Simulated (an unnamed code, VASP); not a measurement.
**Cross-check of GaAs between VASP and the unnamed code**

Aim: how closely do two programs agree when they are given the same cell, functional and k mesh? The cell is generated by rule, not measured, and may not be a known phase. Of the first pair: The structure shown is the start of the unnamed-code relaxation below; VASP solves that cell, so the two are compared at the walk's first step.

Calculated with the unnamed code; plane waves, with VASP 6.6.1 beside it; LDA.

### Step 1. The structure

The structure is trigonal, space group R3m (No. 160). The conventional cell has a = 3.896 Å, b = 3.896 Å, c = 10.251 Å, α = 90.00°, β = 90.00°, γ = 120.00°. Nearest to Ga lie 4 As at 2.41 to 2.56 Å. Nearest to As lie 4 Ga at 2.41 to 2.56 Å. Farther neighbours are not listed.

Structure file:

```cif
data_structure
_symmetry_space_group_name_H-M 'P 1'
_symmetry_Int_Tables_number 1
_cell_length_a 3.8960
_cell_length_b 3.8960
_cell_length_c 10.2505
_cell_angle_alpha 90.000
_cell_angle_beta 90.000
_cell_angle_gamma 120.000
_cell_volume 134.75
loop_
_atom_site_label
_atom_site_type_symbol
_atom_site_fract_x
_atom_site_fract_y
_atom_site_fract_z
_atom_site_occupancy
Ga1 Ga 0.00000 0.00000 0.00000 1
Ga2 Ga 0.33333 0.66667 0.33333 1
Ga3 Ga 0.66667 0.33333 0.66667 1
As4 As 0.00000 0.00000 0.25000 1
As5 As 0.33333 0.66667 0.58333 1
As6 As 0.66667 0.33333 0.91667 1
```

### Step 2. The unnamed code: relaxation, LDA

The unnamed code runs on its default PAW (the set named soft_2) files.

The two programs are compared at the cell with which this relaxation starts, whose forces are those of its first step.

input.yaml

```yaml
crystal:
  lattice:
    - [3.896, 0.0, 0.0]
    - [-1.948, 3.3740349731, 0.0]
    - [0.0, 0.0, 10.2505482175]
  atoms:
    - { symbol: Ga, position: [0.0, 0.0, 0.0] }
    - { symbol: As, position: [0.0, 0.0, 0.25] }
    - { symbol: Ga, position: [0.3333333333, 0.6666666667, 0.3333333333] }
    - { symbol: As, position: [0.3333333333, 0.6666666667, 0.5833333333] }
    - { symbol: Ga, position: [0.6666666667, 0.3333333333, 0.6666666667] }
    - { symbol: As, position: [0.6666666667, 0.3333333333, 0.9166666667] }
kpoints:
  mp_grid: { grid: [8, 8, 4] }
scf:
  occupations: { method: fixed }
  max_iter: 120
hamiltonian:
  xc: lda
output: {}
relax:
  f_tol: 0.01
  max_steps: 40
  cell: { fix: [a, b, angles] }
```

Launch:

```
> dft run input.yaml --threads 4 --pin off --max-ram 10240MiB --backend cpu --events-out ev --progress --plain --runs-dir out
```

Numbers of over 12 decimals in the logs are rounded to 6 here.

Log:

```text
Engine: dft, x86_64-unknown-linux-gnu
Pseudopotentials: kind: paw
Pseudopotential: Ga, paw, valence charge 13, recommended cutoff 420 eV (normal), Ga.paw
Pseudopotential: As, paw, valence charge 15, recommended cutoff 420 eV (normal), As.paw
Functional definition: SPW92
  exchange = slater_x
  correlation = pw_c
Crystal: 6 atoms, lattice volume = 134.746 Å³
Basis set: ecut = 420 eV, 2651 PW (Γ)
Bands: 51, of which v1, the nominal top of the filled ones, is band 42 counted from 1 (41 counted from 0)
Symmetry: 18 space group operations
Space group: R3m (ITA 160), of the structure as read, at distance tolerance 5.1e-5 Å
k-points: 35 of 256 (time reversal used)
Non-local potential: Ga, projectors of the file, l = 0: 2, l = 1: 2, l = 2: 3, l = 3: 1
Non-local potential: As, projectors of the file, l = 0: 2, l = 1: 2, l = 2: 3, l = 3: 1
PAW form: soft (Blöchl's): semilocal exchange-correlation on the pseudo side does not see the compensation charge
PAW frozen core: Ga, regenerated for the run's functional, and the local potential with it (the file was generated under x = pbe(κ = 0.804, μ = 0.219515), c = pbe(β = 0.066725))
PAW frozen core: As, regenerated for the run's functional, and the local potential with it (the file was generated under x = pbe(κ = 0.804, μ = 0.219515), c = pbe(β = 0.066725))
PAW one-centre angular grid: Ga, 590 points (default); XC on 64 Gauss nodes
PAW one-centre angular grid: As, 590 points (default); XC on 64 Gauss nodes
Initial density: superposition of atomic densities (neutral atoms: chi_scale 0, normalization atom), corrected by the library's trained network
Initial wavefunctions: pseudopotential atomic-orbital guess
Functional: x = slater, c = lda
SCF iter   1: F=—  HF=-25443.679861 eV  |F-HF|=—  |Δ(HF+E_count)|=         —  Δρ=4.98e-3  dr2=2.04e-2  ethr=1.77e-3  ⟨swp⟩=5.0  Hψ=5437  notcnv=0  defer=228
preconditioner: auto → Resta (q_TF=auto, 2.522 Å⁻¹)  ε∞=3.6  [insulator: Δε(μ)=0.165 eV  Ē_g=14.674 eV  n_scr=38 (ndim 8)  ℏωp=23.5 eV  f_vac=0.084  ε∞_Penn≈3.6]
SCF iter   2: F=—  HF=-25443.670152 eV  |F-HF|=—  |Δ(HF+E_count)|=   9.71e-3  Δρ=2.82e-3  dr2=5.38e-3  ethr=2.43e-5  ⟨swp⟩=3.0  Hψ=3611  notcnv=0  defer=239
SCF iter   3: F=—  HF=-25443.669537 eV  |F-HF|=—  |Δ(HF+E_count)|=   6.15e-4  Δρ=5.59e-4  dr2=4.02e-4  ethr=6.41e-6  ⟨swp⟩=2.0  Hψ=2685  notcnv=0  defer=204
automatic band count: iteration 3 solves 50 bands in place of 51: the levels show a gap, and the empty bands left out lie too high to hold charge; the band table lists the bands solved (type scf.n_extra_bands for more)
SCF iter   4: F=—  HF=-25443.669410 eV  |F-HF|=—  |Δ(HF+E_count)|=   1.27e-4  Δρ=2.27e-4  dr2=6.64e-5  ethr=4.78e-7  ⟨swp⟩=2.9  Hψ=3158  notcnv=0  defer=203
SCF iter   5: F=—  HF=-25443.669380 eV  |F-HF|=—  |Δ(HF+E_count)|=   2.93e-5  Δρ=8.48e-5  dr2=1.13e-5  ethr=7.91e-8  ⟨swp⟩=2.1  Hψ=2438  notcnv=0  defer=88
SCF iter   6: F=—  HF=-25443.669383 eV  |F-HF|=—  |Δ(HF+E_count)|=   3.13e-6  Δρ=1.59e-5  dr2=3.85e-7  ethr=1.35e-8  ⟨swp⟩=2.0  Hψ=1986  notcnv=0  defer=88
SCF iter   7: F=-25443.669383 eV  HF=-25443.669383 eV  |F-HF|=4.10e-8  |Δ(HF+E_count)|=  4.37e-11  Δρ=4.21e-6  dr2=1.57e-8  ethr=1.19e-10  ⟨swp⟩=4.3  Hψ=6418  notcnv=0
SCF 1 converged in 7 iterations: F = -25443.669383 eV  dr2 = 1.57e-8
  greatest PAW one-centre occupation: 0.999 electrons in one spin orbital (limit 2), on the As atom at site 5 (counted from 0), in its partial waves of l = 2
relax step   1: F+E_penalty+E_count = -25443.66938342 eV  Δ(F+E_penalty+E_count) = +0.000e0 eV  max|allowed force component| = 3.987e-1 eV/Å  Δτ_max = 0.0000 Å  P = -0.896 GPa  Ω = 134.746 Å³  fix = [a, b, alpha, beta, gamma]  reactions: a +2.347, b +2.347 GPa  (7 SCF iters, dr2 threshold 1.00e-7 eV, accepted)
[...]
relax step   2: F+E_penalty+E_count = -25443.84215564 eV  Δ(F+E_penalty+E_count) = -1.728e-1 eV  max|allowed force component| = 1.268e-1 eV/Å  Δτ_max = 0.0041 Å  P = +2.296 GPa  Ω = 128.227 Å³  energy of the carried Pulay correction = +1.267e-3 eV  fix = [a, b, alpha, beta, gamma]  reactions: a +3.435, b +3.435 GPa  (7 SCF iters, dr2 threshold 6.00e-7 eV, accepted)
[...]
relax step   3: F+E_penalty+E_count = -25443.84493381 eV  Δ(F+E_penalty+E_count) = -2.778e-3 eV  max|allowed force component| = 1.909e-2 eV/Å  Δτ_max = 0.0087 Å  P = +2.084 GPa  Ω = 128.493 Å³  energy of the carried Pulay correction = +1.214e-3 eV  fix = [a, b, alpha, beta, gamma]  reactions: a +3.055, b +3.055 GPa  (5 SCF iters, dr2 threshold 6.00e-7 eV, accepted)
[...]
relax step   4: F+E_penalty+E_count = -25443.84498265 eV  Δ(F+E_penalty+E_count) = -4.884e-5 eV  max|allowed force component| = 1.620e-3 eV/Å  Δτ_max = 0.0008 Å  P = +2.030 GPa  Ω = 128.584 Å³  energy of the carried Pulay correction = +1.196e-3 eV  fix = [a, b, alpha, beta, gamma]  reactions: a +3.066, b +3.066 GPa  (4 SCF iters, dr2 threshold 4.89e-8 eV, accepted)
[...]
relax step   5: F+E_penalty+E_count = -25443.84394281 eV  Δ(F+E_penalty+E_count) = +1.040e-3 eV  max|allowed force component| = 1.635e-3 eV/Å  Δτ_max = 0.0000 Å  P = +2.028 GPa  Ω = 128.584 Å³  fix = [a, b, alpha, beta, gamma]  reactions: a +3.065, b +3.065 GPa  stress off target by 4.76e-2 GPa on what of the cell is left free  SCF on the basis re-selected at this cell (its energy is not comparable with the rows above)  (6 SCF iters)
basis re-selected at this cell: Δ(F+E_penalty+E_count) = +1.040e-3 eV, ΔP = -0.002 GPa vs the last step (what re-selecting the basis moved, of the pressure what is left beyond the Pulay correction that the steps carried, after the strain that the cell walked since its last selection, with what the two solves' SCF thresholds leave and, on support functions, any second-order correction that the steps lacked; it is no m [...]
SCF converged after 6 iterations
Free energy (F): -25443.843943 eV
Harris-Foulkes:  -25443.843943 eV  (|F-HF|=1.09e-11)
Internal energy: -25443.843943 eV  (E = F + TS)
E sigma→0 (E₀):  -25443.843943 eV
Fermi energy:    8.678996 eV
--- Per-component energies (eV) ---
  E_band       = -918.937707
  E_kinetic    = 665.103754
  E_local      = -11548.650783  (includes V_loc(G=0)·N_el)
  E_nonlocal   = -715.731212
  E_hartree    = 5829.791978
  E_xc         = -446.214915
  E_vxc        = -418.329381  (∫ρ·V_xc dr)
  E_paw        = -10999.640764  (= ΣΔE_a)
  E_vpaw       = -560.913805  (= ΣTr[D̂ρ^β])
  E_aug_tail   = -0.000378  (compensation charges beyond the density's cutoff)
  E_ewald      = -8239.912752
  E_core_change = 11.411130  (= ΣΔE_core)
  E_smearing   = -0.000000  (= −TS)
  E_closure    = 0.000000  (closes the sum)
  Σ components = -25443.843943   (vs F -25443.843943, Δ=0.00e0)
--- Forces (eV/Å), atoms counted from 1 ---
  atom   1  Ga     0.00000000    -0.00000000     0.00163543
  atom   2  As    -0.00000000     0.00000000    -0.00163554
  atom   3  Ga     0.00000000    -0.00000000     0.00163543
  atom   4  As    -0.00000000     0.00000000    -0.00163554
  atom   5  Ga     0.00000000    -0.00000000     0.00163543
  atom   6  As    -0.00000000     0.00000000    -0.00163554
  max |Σ_I F_I| component: 3.06e-7 eV/Å
--- Stress (GPa, compression-positive) ---
        3.065493      -0.000000       0.000000
       -0.000000       3.065493       0.000000
        0.000000       0.000000      -0.047614
  P = ⅓ Tr σ = 2.0278 GPa (20.278 kbar)
--- Relaxed structure (4 steps of the walk, 4 accepted, 1 SCFs on fresh bases) ---
  F+E_penalty+E_count = -25443.84394281 eV   max|allowed force component| = 1.635e-3 eV/Å   (the final SCF, on the basis selected at the relaxed cell)
  cell:  # Å, volume = 128.5836 Å³
    - [3.896000, 0, 0]
    - [-1.948000, 3.374035, 0]
    - [0, 0, 9.781762]
  atoms:
    - { symbol: Ga, position: [4.586705045442457e-19, 0, 0.00117767] }
    - { symbol: As, position: [-4.586705045442457e-19, 0, 0.248822] }
    - { symbol: Ga, position: [0.333333, 0.666667, 0.334511] }
    - { symbol: As, position: [0.333333, 0.666667, 0.582156] }
    - { symbol: Ga, position: [0.666667, 0.333333, 0.667844] }
    - { symbol: As, position: [0.666667, 0.333333, 0.915489] }
```

The job ended after 14 s (4 threads of Intel Xeon Platinum 8375C at 2.90GHz (Ice Lake), shared host; peak memory 0.73 GiB).

### Step 3. VASP: single point, LDA, start cell, pair 1

The same cell, functional (in two slightly different forms) and mesh now go to VASP, with its own data sets.

Lines of VASP's logs that name or quote its potential files are left out.

INCAR

```
SYSTEM = GaAs
PREC = Accurate
ENCUT = 400
EDIFF = 1E-06
NELM = 120
ISMEAR = 0
SIGMA = 0.01
LREAL = .FALSE.
ALGO = Normal
GGA = CA
NBANDS = 33
LORBIT = 11
LWAVE = .FALSE.
LCHARG = .FALSE.
ISIF = 2
LASPH = .TRUE.
GGA_COMPAT = .FALSE.
EFERMI = MIDGAP
KPAR = 2
```

POSCAR

```
GaAs
1.0
    3.8960000000      0.0000000000      0.0000000000
   -1.9480000000      3.3740350000      0.0000000000
    0.0000000000      0.0000000000     10.2505480000
Ga As
3 3
Direct
    0.0000000000      0.0000000000      0.0000000000
    0.3333333827      0.6666667655      0.3333333008
    0.6666666173      0.3333332345      0.6666666992
    0.0000000000      0.0000000000      0.2500000000
    0.3333333827      0.6666667655      0.5833333008
    0.6666666173      0.3333332345      0.9166666992
```

KPOINTS

```
Automatic mesh
0
Gamma
8 8 4
0 0 0
```

PAW data sets: Ga_d and As (LDA family, release 64).

Launch:

```
> mpirun -np 2 vasp_std
```

Log:

```text
[banner, memory and clock lines left out]
running    2 mpi-ranks, on    1 nodes
 distrk:  each k-point on    1 cores,    2 groups
 distr:  one band on    1 cores,    1 groups

 POSCAR found type information on POSCAR GaAs
 POSCAR found :  2 types and       6 ions
 LDA part: xc-table for (Slater(with rela. corr.)+CA(PZ))
 , standard interpolation
 POSCAR, INCAR and KPOINTS ok, starting setup
 FFT: planning ... GRIDC
 FFT: planning ... GRID_SOFT
 FFT: planning ... GRID
 WAVECAR not read
 entering main loop
       N       E                     dE             d eps       ncg     rms          rms(c)
DAV:   1     0.371818537002E+03    0.37182E+03   -0.22374E+04  2390   0.199E+03
DAV:   2     0.218001774611E+02   -0.35002E+03   -0.34169E+03  2472   0.465E+02
DAV:   3    -0.273307026968E+02   -0.49131E+02   -0.48495E+02  2734   0.142E+02
DAV:   4    -0.293675167718E+02   -0.20368E+01   -0.20299E+01  2811   0.307E+01
DAV:   5    -0.294125136678E+02   -0.44997E-01   -0.44945E-01  2836   0.432E+00    0.530E+00
DAV:   6    -0.288330520567E+02    0.57946E+00   -0.93354E-01  3245   0.119E+01    0.299E+00
DAV:   7    -0.287094145756E+02    0.12364E+00   -0.49915E-01  2756   0.350E+00    0.756E-01
DAV:   8    -0.287040030565E+02    0.54115E-02   -0.81546E-02  2719   0.327E+00    0.219E-01
DAV:   9    -0.287036253974E+02    0.37766E-03   -0.83208E-03  3176   0.127E+00    0.959E-02
DAV:  10    -0.287036271860E+02   -0.17886E-05   -0.89737E-04  2897   0.233E-01    0.377E-02
DAV:  11    -0.287036490489E+02   -0.21863E-04   -0.14559E-04  3330   0.105E-01    0.120E-02
DAV:  12    -0.287036445642E+02    0.44847E-05   -0.30477E-05  2753   0.543E-02    0.902E-03
DAV:  13    -0.287036443529E+02    0.21131E-06   -0.53488E-06  2411   0.115E-02
   1 F= -.28703644E+02 E0= -.28703644E+02  d E =-.692869E-56
```

(Continued in part 2 of 2.)

[Lines on the potential files, build, host, timing and source positions are cut from VASP's logs without a mark.]

[Logs are printed without paths, hosts, clocks, repeated set-up lines and the standing remarks that a program may print on its own settings, such as how far it seeks lower states.]

[Hosts, paths, dates, database ids (printed as entryN), source tags and the programs' standing remarks are cut or masked in the printed files.]

[VASP runs that did not converge can be left out without a line of their own.]
